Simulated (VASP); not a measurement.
Method: revPBE GGA, VASP's PBE PAW potentials (set 64) (plane waves; VASP).

VASP input:

### KPOINTS
```
Automatic mesh
0
Gamma
  5 5 7
```

File POSCAR:
```
MgF2
1
    4.7429325188     0.0000000000     0.0000000000
    0.0000000000     4.7429325188     0.0000000000
    0.0000000000     0.0000000000     3.1196845529
Mg F
2 4
Direct
  1.0000000000   0.0000000000   0.0000000000
  0.5000000000   0.5000000000   0.5000000000
  0.3035778638   0.3035778638   0.0000000000
  0.8035778638   0.1964221362   0.5000000000
  0.1964221362   0.8035778638   0.5000000000
  0.6964221362   0.6964221362   0.0000000000
```

**INCAR**
```
ALGO = Normal
EDIFF = 1E-7
EDIFFG = -0.01
ENCUT = 520
GGA = RE
IBRION = 2
ISIF = 4
ISMEAR = 0
LASPH = .TRUE.
LCHARG = .FALSE.
LREAL = .FALSE.
LWAVE = .FALSE.
NELM = 100
NSW = 30
PREC = Accurate
SIGMA = 0.05
SYSTEM = MgF2
```

POTCAR, in this order: Mg F (PBE.64 set). Program: vasp_std.

Question: What does the run give for the energy per atom (σ→0), band gap (on the k-mesh)?

Answer: 
```yaml
energy per atom (σ→0): -5.015 eV/atom
band gap (on the k-mesh): 6.86 eV
```

### OSZICAR
```
...
   1 F= -.30087381E+02 E0= -.30087381E+02  d E =-.300874E+02
       N       E                     dE             d eps       ncg     rms          rms(c)
DAV:   1    -0.300874640559E+02   -0.82627E-04   -0.27080E-02   960   0.153E+00    0.585E-02
DAV:   2    -0.300874823676E+02   -0.18312E-04   -0.53819E-04  1104   0.199E-01    0.325E-02
DAV:   3    -0.300874651150E+02    0.17253E-04   -0.13217E-05  1104   0.440E-02    0.961E-03
DAV:   4    -0.300874639145E+02    0.12005E-05   -0.49807E-06  1100   0.223E-02    0.219E-03
DAV:   5    -0.300874639583E+02   -0.43780E-07   -0.35923E-07  1016   0.509E-03
   2 F= -.30087464E+02 E0= -.30087464E+02  d E =-.825185E-04
```

The compound is MgF2 in the rutile structure. This run relaxes it. Symmetry was kept, so distortions that lower it aren't found.
